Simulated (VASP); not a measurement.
**Fe3Ge with SCAN: from relaxation to properties**

Wanted: the relaxed cell of Fe3Ge and its properties. The steps: relaxing cell and atoms (SCAN), second relaxation, density, ELF and potential (SCAN), bands along the symmetry lines (SCAN), total and projected DOS (SCAN), band structure (SCAN + SOC), volume scan with SCAN, fit for SCAN, field gradients at the nuclei (SCAN) and band structure (SCAN), changed input. The start is a cell from a database of measured crystal structures.

Program: VASP 6.6.1. Level of theory: SCAN, spin-polarised from a ferromagnetic start; plane waves and PAW (Fe, Ge_d). Results are calculated unless marked as measured.

### 1. Starting point

Before any relaxation, the start is as follows. It takes space group P6_3/mmc (No. 194, hexagonal). The conventional cell has a = 5.169 Å, b = 5.169 Å, c = 4.222 Å, α = 90.00°, β = 90.00°, γ = 120.00°. Nearest to Fe lie 8 Fe at 2.50 to 2.67 Å and 4 Ge at 2.58 to 2.61 Å. Ge has 12 Fe at 2.58 to 2.61 Å nearest. Farther neighbours are not listed.

Coordinates:

```
Fe Ge
1.0
     5.16900    0.00000    0.00000
    -2.58450    4.47649    0.00000
     0.00000    0.00000    4.22200
Fe Ge
6 2
Cartesian
  2.5845 3.0351 1.0555
  -1.3362 3.7558 3.1665
  1.2483 0.7207 1.0555
  0.0000 1.4414 3.1665
  3.9207 0.7207 1.0555
  1.3362 3.7558 3.1665
  0.0000 2.9843 1.0555
  2.5845 1.4922 3.1665
```

### 2. Relaxing cell and atoms (SCAN)

The start need not lie at this functional's minimum. ISIF = 3 frees volume, shape and positions, and EDIFFG sets the threshold on forces and stress at which the search stops. SCAN adds the kinetic-energy density; it is numerically more delicate than r2SCAN.

Contents of INCAR:

```
SYSTEM = Fe3Ge
PREC = Accurate
ENCUT = 410
EDIFF = 1E-06
NELM = 100
ISMEAR = 1
SIGMA = 0.2
LREAL = .FALSE.
ALGO = Normal
METAGGA = SCAN
LASPH = .TRUE.
NBANDS = 62
ISPIN = 2
MAGMOM = 3 3 3 3 3 3 0 0
LMAXMIX = 4
LORBIT = 11
LWAVE = .FALSE.
LCHARG = .FALSE.
KPAR = 4
IBRION = 2
NSW = 60
ISIF = 3
EDIFFG = -0.01
```

Contents of POSCAR:

```
Fe3Ge
1.0
    5.1690000000      0.0000000000      0.0000000000
   -2.5845000000      4.4764853122      0.0000000000
    0.0000000000      0.0000000000      4.2220000000
Fe Ge
6 2
Direct
    0.8390000000      0.6780000000      0.2500000000
    0.1610000000      0.8390000000      0.7500000000
    0.3220000000      0.1610000000      0.2500000000
    0.1610000000      0.3220000000      0.7500000000
    0.8390000000      0.1610000000      0.2500000000
    0.6780000000      0.8390000000      0.7500000000
    0.3333333333      0.6666666667      0.2500000000
    0.6666666667      0.3333333333      0.7500000000
```

Contents of KPOINTS:

```
Automatic mesh
0
Gamma
5 5 5
0 0 0
```

The projector-augmented-wave data sets are Fe and Ge_d (PBE family, release 64).

Command:

```
$ mpirun -np 4 vasp_std
```

Output:

```text
[banner, memory and clock lines left out]
running    4 mpi-ranks, on    1 nodes
 distrk:  each k-point on    1 cores,    4 groups
 distr:  one band on    1 cores,    1 groups

 POSCAR found type information on POSCAR FeGe
 POSCAR found :  2 types and       8 ions
|                                                                             |
|               ----> ADVICE to this user running VASP <----                  |
|                                                                             |
|     You enforced a specific xc type in the INCAR file but a different       |
|     [... a line on the potential file left out ...]
|     I HOPE YOU KNOW WHAT YOU ARE DOING!                                     |
|                                                                             |

 LDA part: xc-table for (None), standard interpolation
 POSCAR, INCAR and KPOINTS ok, starting setup
 FFT: planning ... GRIDC
 FFT: planning ... GRID_SOFT
 FFT: planning ... GRID
 WAVECAR not read
 entering main loop
       N       E                     dE             d eps       ncg     rms          rms(c)
DAV:   1     0.648111743595E+03    0.64811E+03   -0.26586E+04  4468   0.248E+03
DAV:   2    -0.205940001035E+02   -0.66871E+03   -0.61357E+03  3720   0.597E+02
DAV:   3    -0.150152993359E+03   -0.12956E+03   -0.11888E+03  3738   0.190E+02
DAV:   4    -0.159326394484E+03   -0.91734E+01   -0.90888E+01  4250   0.596E+01
DAV:   5    -0.159475716006E+03   -0.14932E+00   -0.14926E+00  4122   0.801E+00    0.318E+01
DAV:   6    -0.151428896726E+03    0.80468E+01   -0.75282E+01  4328   0.858E+01    0.246E+01
DAV:   7    -0.147719027941E+03    0.37099E+01   -0.13640E+01  4310   0.396E+01    0.114E+01
DAV:   8    -0.147743654642E+03   -0.24627E-01   -0.14293E+00  3914   0.692E+00    0.481E+00
DAV:   9    -0.147699968859E+03    0.43686E-01   -0.32801E-01  4300   0.365E+00    0.155E+00
DAV:  10    -0.147719986871E+03   -0.20018E-01   -0.63407E-02  4128   0.160E+00    0.794E-01
DAV:  11    -0.147722680796E+03   -0.26939E-02   -0.24421E-02  4646   0.117E+00    0.232E-01
DAV:  12    -0.147721065013E+03    0.16158E-02   -0.46216E-03  3966   0.405E-01    0.776E-02
DAV:  13    -0.147721302154E+03   -0.23714E-03   -0.60319E-04  4142   0.154E-01    0.409E-02
DAV:  14    -0.147720936375E+03    0.36578E-03   -0.15955E-04  3992   0.797E-02    0.221E-02
DAV:  15    -0.147720921663E+03    0.14712E-04   -0.32415E-05  4048   0.368E-02    0.794E-03
DAV:  16    -0.147720794348E+03    0.12731E-03   -0.10210E-05  3952   0.183E-02    0.299E-03
DAV:  17    -0.147720814166E+03   -0.19818E-04   -0.27360E-06  3508   0.106E-02    0.119E-03
DAV:  18    -0.147720820083E+03   -0.59173E-05   -0.12375E-06  2976   0.615E-03    0.850E-04
DAV:  19    -0.147720829099E+03   -0.90154E-05   -0.77658E-07  2704   0.428E-03    0.646E-04
DAV:  20    -0.147720828685E+03    0.41377E-06   -0.32441E-07  2300   0.316E-03
   1 F= -.14772083E+03 E0= -.14772182E+03  d E =-.147721E+03  mag=    14.9795
 curvature:   0.00 expect dE= 0.000E+00 dE for cont linesearch  0.000E+00
 trial: gam= 0.00000 g(F)=  0.606E-03 g(S)=  0.102E+00 ort = 0.000E+00 (trialstep = 0.100E+01)
 search vector abs. value=  0.103E+00
 bond charge predicted
       N       E                     dE             d eps       ncg     rms          rms(c)
DAV:   1    -0.149055198072E+03   -0.13344E+01   -0.20048E+01  4180   0.445E+01    0.948E+00
DAV:   2    -0.148017429129E+03    0.10378E+01   -0.39285E+00  4290   0.215E+01    0.749E+00
DAV:   3    -0.147854147836E+03    0.16328E+00   -0.36634E-01  4540   0.542E+00    0.275E+00
DAV:   4    -0.147783518224E+03    0.70630E-01   -0.91037E-02  4634   0.298E+00    0.130E+00
DAV:   5    -0.147753817990E+03    0.29700E-01   -0.40179E-02  4720   0.167E+00    0.443E-01
DAV:   6    -0.147749911097E+03    0.39069E-02   -0.81565E-03  4044   0.763E-01    0.250E-01
DAV:   7    -0.147749400635E+03    0.51046E-03   -0.10864E-03  4396   0.281E-01    0.115E-01
DAV:   8    -0.147749303890E+03    0.96745E-04   -0.22379E-04  4090   0.109E-01    0.457E-02
DAV:   9    -0.147749083259E+03    0.22063E-03   -0.59535E-05  3944   0.473E-02    0.184E-02
DAV:  10    -0.147749137406E+03   -0.54147E-04   -0.20189E-05  3856   0.257E-02    0.568E-03
DAV:  11    -0.147749076452E+03    0.60953E-04   -0.26648E-06  3468   0.115E-02    0.235E-03
DAV:  12    -0.147749092784E+03   -0.16332E-04   -0.10733E-06  3064   0.613E-03    0.142E-03
DAV:  13    -0.147749088448E+03    0.43370E-05   -0.39252E-07  2238   0.354E-03    0.637E-04
DAV:  14    -0.147749088376E+03    0.71474E-07   -0.17067E-07  2018   0.221E-03
   2 F= -.14774909E+03 E0= -.14774776E+03  d E =-.282597E-01  mag=    14.5647
[...]
3 F= -.14776140E+03 E0= -.14776216E+03  d E =-.405750E-01  mag=    14.7041
[...]
4 F= -.14775995E+03 E0= -.14776118E+03  d E =-.391226E-01  mag=    14.7642
[...]
5 F= -.14776020E+03 E0= -.14776141E+03  d E =-.393732E-01  mag=    14.7604
[...]
6 F= -.14776078E+03 E0= -.14776199E+03  d E =-.575041E-03  mag=    14.7583
 trial-energy change:   -0.000575  1 .order   -0.000510   -0.000760   -0.000260
 step:   1.1424(harm=  1.3764)  dis= 0.00278  next Energy=  -147.760812 (dE=-0.610E-03)
 bond charge predicted
       N       E                     dE             d eps       ncg     rms          rms(c)
DAV:   1    -0.147760703671E+03    0.72754E-04   -0.82462E-03  3992   0.331E-01    0.689E-02
DAV:   2    -0.147760818977E+03   -0.11531E-03   -0.46317E-04  4356   0.124E-01    0.365E-02
DAV:   3    -0.147760876780E+03   -0.57803E-04   -0.53419E-05  4262   0.442E-02    0.171E-02
DAV:   4    -0.147760845521E+03    0.31259E-04   -0.80415E-06  3874   0.188E-02    0.920E-03
DAV:   5    -0.147760863939E+03   -0.18418E-04   -0.35889E-06  3494   0.125E-02    0.300E-03
DAV:   6    -0.147760837439E+03    0.26500E-04   -0.85001E-07  2284   0.752E-03    0.202E-03
DAV:   7    -0.147760848717E+03   -0.11277E-04   -0.18178E-07  1960   0.341E-03    0.102E-03
DAV:   8    -0.147760842823E+03    0.58940E-05   -0.80361E-08  1890   0.192E-03    0.482E-04
DAV:   9    -0.147760845250E+03   -0.24272E-05   -0.17079E-08  1896   0.102E-03    0.184E-04
DAV:  10    -0.147760845136E+03    0.11428E-06   -0.66839E-09  1890   0.491E-04
   7 F= -.14776085E+03 E0= -.14776206E+03  d E =-.643224E-03  mag=    14.7577
 curvature:  -0.53 expect dE=-0.183E-04 dE for cont linesearch -0.122E-04
 trial: gam=-0.14101 g(F)=  0.262E-04 g(S)=  0.858E-05 ort = 0.141E-03 (trialstep = 0.953E+00)
 search vector abs. value=  0.120E-04
 reached required accuracy - stopping structural energy minimisation
```

Wall time 15 min (4 MPI ranks of Intel Xeon Platinum 8259CL at 2.50GHz (Skylake/Cascade Lake), shared host); peak memory 1.1 GiB; 49 min of CPU time.

Lines that name or quote the potential files are left out of all logs, and their timing lines are given in words.

Parts of OUTCAR (step 2):

```text
ion  position               nearest neighbor table
   1  0.839  0.678  0.250-   3 2.50   5 2.50   2 2.56   6 2.56   2 2.56   6 2.56   7 2.58   7 2.58
                             8 2.61   8 2.61   5 2.67   3 2.67
   2  0.161  0.839  0.750-   6 2.50   4 2.50   1 2.56   1 2.56   3 2.56   3 2.56   8 2.58   8 2.58
                             7 2.61   7 2.61   6 2.67   4 2.67
   3  0.322  0.161  0.250-   5 2.50   1 2.50   4 2.56   4 2.56   2 2.56   2 2.56   7 2.58   7 2.58
                             8 2.61   8 2.61   5 2.67   1 2.67
   4  0.161  0.322  0.750-   2 2.50   6 2.50   5 2.56   3 2.56   3 2.56   5 2.56   8 2.58   8 2.58
                             7 2.61   7 2.61   2 2.67   6 2.67
   5  0.839  0.161  0.250-   3 2.50   1 2.50   4 2.56   4 2.56   6 2.56   6 2.56   7 2.58   7 2.58
                             8 2.61   8 2.61   3 2.67   1 2.67
   6  0.678  0.839  0.750-   2 2.50   4 2.50   1 2.56   1 2.56   5 2.56   5 2.56   8 2.58   8 2.58
                             7 2.61   7 2.61   2 2.67   4 2.67
   7  0.333  0.667  0.250-   1 2.58   3 2.58   5 2.58   5 2.58   1 2.58   3 2.58   2 2.61   2 2.61
                             6 2.61   6 2.61   4 2.61   4 2.61
   8  0.667  0.333  0.750-   4 2.58   6 2.58   2 2.58   2 2.58   4 2.58   6 2.58   5 2.61   5 2.61
                             3 2.61   3 2.61   1 2.61   1 2.61

  LATTYP: Found a hexagonal cell.
 ALAT       =     5.1690000000
 C/A-ratio  =     0.8167924163

 Subroutine GETGRP returns: Found 24 space group operations
 (whereof 12 operations were pure point group operations)

The static configuration has the point symmetry D_3d.
 The point group associated with its full space group is D_6h.

 Found     15 irreducible k-points:

   k-points           NKPTS =     15   k-points in BZ     NKDIM =     15   number of bands    NBANDS=     62

   dimension x,y,z NGX =    36 NGY =   36 NGZ =   28
   dimension x,y,z NGXF=    72 NGYF=   72 NGZF=   56

   ENCUT  =  410.0 eV  30.13 Ry    5.49 a.u.   8.53  8.53  6.97*2*pi/ulx,y,z

   NELECT =      76.0000    total number of electrons

 k-points in reciprocal lattice and weights: Automatic mesh
   0.00000000  0.00000000  0.00000000       0.008
   0.20000000  0.00000000  0.00000000       0.048
   0.40000000 -0.00000000  0.00000000       0.048
   0.20000000  0.20000000  0.00000000       0.048
   0.40000000  0.20000000  0.00000000       0.048
   0.00000000  0.00000000  0.20000000       0.016
   0.20000000  0.00000000  0.20000000       0.096
   0.40000000 -0.00000000  0.20000000       0.096
   0.20000000  0.20000000  0.20000000       0.096
[...]
0.20000000  0.20000000  0.40000000       0.096
   0.40000000  0.20000000  0.40000000       0.096

 average (electrostatic) potential at core
       1 -47.0383       2 -47.0383       3 -47.0383       4 -47.0383       5 -47.0383
       6 -47.0383       7 -76.9453       8 -76.9453

 E-fermi :   7.4581

 spin component 1
 k-point     1 :       0.0000    0.0000    0.0000
  band No.  band energies     occupation
    ...
     42       6.3418      1.00000
     43       6.3978      1.00000
     44       6.4840      1.00000
     45       7.1130      1.01744
     46       7.1130      1.01745
     47       7.9460     -0.00151
     48       7.9463     -0.00150
     49       9.7232     -0.00000
     50      10.6655     -0.00000
     51      13.4803      0.00000
    ...

 k-point     2 :       0.2000    0.0000    0.0000
  band No.  band energies     occupation
    ...
     41       6.1921      1.00000
     42       6.2378      1.00000
     43       6.3144      1.00000
     44       6.3584      1.00000
     45       7.0987      1.01454
     46       7.6745     -0.03166
     47       8.5295     -0.00000
     48       9.3007     -0.00000
     49       9.9677     -0.00000
     50      10.4673     -0.00000
    ...

 k-point     3 :       0.4000   -0.0000    0.0000
  band No.  band energies     occupation
    ...
     40       5.5251      1.00000
     41       5.6289      1.00000
     42       6.2982      1.00000
     43       6.3033      1.00000
     44       7.1852      1.03298
     45       7.7716     -0.02458
     46       8.6231     -0.00000
     47       9.3668     -0.00000
     48       9.4487     -0.00000
     49       9.7438     -0.00000
    ...

 k-point     4 :       0.2000    0.2000    0.0000
  band No.  band energies     occupation
    ...
     40       5.5248      1.00000
     41       6.0026      1.00000
     42       6.1267      1.00000
     43       6.3078      1.00000
     44       7.3508      0.88967
     45       7.6425     -0.01499
     46       7.7384     -0.03172
     47       9.5472     -0.00000
     48       9.5940     -0.00000
     49      10.0522     -0.00000
    ...

 k-point     5 :       0.4000    0.2000    0.0000
  band No.  band energies     occupation
    ...
     39       5.3456      1.00000
     40       5.4414      1.00000
     41       5.5878      1.00000
     42       6.0738      1.00000
     43       6.2774      1.00000
     44       7.6704     -0.03037
     45       8.5254     -0.00000
     46       8.8950     -0.00000
     47       8.9371     -0.00000
     48       9.0428     -0.00000
    ...

 k-point     6 :       0.0000    0.0000    0.2000
  band No.  band energies     occupation
    ...
     42       6.3145      1.00000
     43       6.3627      1.00000
     44       6.4713      1.00000
     45       6.8392      1.00005
     46       6.8392      1.00005
     47       7.7165     -0.03483
     48       7.7167     -0.03480
     49       9.3349     -0.00000
     50      11.1100     -0.00000
     51      12.9394      0.00000
    ...

  Total        0.0140033      0.0140033      0.0321031      0.0000000     -0.0000000      0.0000000
  in kB        0.2350226      0.2350226      0.5387985      0.0000000     -0.0000000      0.0000000
  external PRESSURE =       0.3362812 kB  Pullay stress =       0.0000000 kB

  energy-cutoff  :      410.00
  volume of cell :       95.46
      direct lattice vectors                 reciprocal lattice vectors
     5.124206293 -0.000000000  0.000000000     0.195152174  0.112671160  0.000000000
    -2.562103146  4.437692824 -0.000000000     0.000000000  0.225342321  0.000000000
    -0.000000000 -0.000000000  4.198040586    -0.000000000  0.000000000  0.238206368

 POSITION                                       TOTAL-FORCE (eV/Angst)
 -----------------------------------------------------------------------------------
      2.56210      3.00712      1.04951         0.000000     -0.009507      0.000000
     -1.32319      3.72240      3.14853         0.008233     -0.004754      0.000000
      1.23892      0.71529      1.04951         0.008233      0.004754      0.000000
     -0.00000      1.43058      3.14853         0.000000      0.009507     -0.000000
      3.88529      0.71529      1.04951        -0.008233      0.004754     -0.000000
      1.32319      3.72240      3.14853        -0.008233     -0.004754     -0.000000
     -0.00000      2.95846      1.04951         0.000000      0.000000      0.000000
      2.56210      1.47923      3.14853         0.000000      0.000000     -0.000000
 -----------------------------------------------------------------------------------
    total drift:                               -0.000000      0.000000     -0.000000

  FREE ENERGIE OF THE ION-ELECTRON SYSTEM (eV)
  ---------------------------------------------------
  free  energy   TOTEN  =      -147.7608451358 eV

  energy  without entropy=     -147.7644826987  energy(sigma->0) =     -147.76205766

 reached required accuracy - stopping structural energy minimisation

 total charge
# of ion       s       p       d       tot
------------------------------------------
    1        0.446   0.543   6.285   7.274
    2        0.446   0.543   6.285   7.274
    3        0.446   0.543   6.285   7.274
    4        0.446   0.543   6.285   7.274
    5        0.446   0.543   6.285   7.274
    6        0.446   0.543   6.285   7.274
    7        1.086   1.351  10.091  12.528
    8        1.086   1.351  10.091  12.528
--------------------------------------------------
tot          4.848   5.960  57.892  68.700

 magnetization (x)
# of ion       s       p       d       tot
------------------------------------------
    1       -0.002  -0.022   2.542   2.517
    2       -0.002  -0.022   2.542   2.517
    3       -0.002  -0.022   2.542   2.517
    4       -0.002  -0.022   2.542   2.517
    5       -0.002  -0.022   2.542   2.517
    6       -0.002  -0.022   2.542   2.517
    7       -0.012  -0.126   0.006  -0.132
    8       -0.012  -0.126   0.006  -0.132
--------------------------------------------------
tot         -0.038  -0.382  15.261  14.840

[... 6 further parts left out ...]
```

The magnetic state follows from one typed start and may not be the lowest. The k-mesh is coarse for a metal. SCAN-type functionals tend to overstate the moments of itinerant magnets. The PAW data sets were made with PBE, which is usual practice but a small mismatch for other functionals. The run keeps the 24 symmetry operations of its start, so it cannot find a distortion of lower symmetry.

Step by step:

```csv
step,energy less that of the first step (eV),largest force (eV/Å),pressure (GPa),volume (Å³)
1,0.0000,0.0458,-3.87,97.69
2,-0.0283,0.1308,3.87,93.58
3,-0.0406,0.0782,1.26,94.88
4,-0.0391,0.0492,-0.07,95.56
5,-0.0394,0.0511,0.01,95.51
6,-0.0399,0.0182,0.03,95.47
7,-0.0400,0.0095,0.03,95.46
```

```csv
"conventional cell, symmetrised",before,after,change
a (Å),5.169,5.124,-0.9 %
b (Å),5.169,5.124,-0.9 %
c (Å),4.222,4.198,-0.6 %
volume (Å³/atom),12.21,11.93,-2.3 %
```

The relaxed structure:

```xyz
8
Lattice="5.1242 0.0000 0.0000 -2.5621 4.4377 0.0000 0.0000 0.0000 4.1980" Properties=species:S:1:pos:R:3 pbc="T T T"
Fe    2.5621    3.0071    1.0495
Fe   -1.3232    3.7224    3.1485
Fe    1.2389    0.7153    1.0495
Fe    0.0000    1.4306    3.1485
Fe    3.8853    0.7153    1.0495
Fe    1.3232    3.7224    3.1485
Ge    0.0000    2.9585    1.0495
Ge    2.5621    1.4792    3.1485
```

Numbers from this step:

```
electrons                                         : 76
bands                                             : 62
irreducible k-points                              : 15
symmetry operations                               : 24
free energy (TOTEN)                               : -147.7608 eV
energy at zero smearing                           : -147.7621 eV
Fermi energy                                      : 7.458 eV
pressure                                          : 0.03363 GPa
moment of the cell, from the last line of the log : 14.76 μB
metallic                                          : yes
SCF cycles over all ionic steps                   : 90
```

Spin moment in the PAW sphere by atom:

```csv
atom,spin moment in the PAW sphere (μB)
Fe1,2.52
Fe2,2.52
Fe3,2.52
Fe4,2.52
Fe5,2.52
Fe6,2.52
Ge7,-0.13
Ge8,-0.13
```

It ends with a largest force of 0.010 eV/Å and a pressure of 0.03 GPa. The volume lies -2.3 % from that of the database's start, which holds the thermal and zero-point expansion of its experiment.

[end of part 1 of 8]

[Lines on the potential files, build, host, timing and source positions are cut from VASP's logs without a mark.]

[Logs are printed without paths, hosts, clocks, repeated set-up lines and the standing remarks that a program may print on its own settings, such as how far it seeks lower states.]

[Hosts, paths, dates, database ids (printed as entryN), source tags and the programs' standing remarks are cut or masked in the printed files.]

[A measured line is paired with the nearest computed mode of its activity, which favours agreement.]

[In band tables of VASP the shares of atoms and orbitals are scaled to a sum of 1 inside the atoms' spheres.]
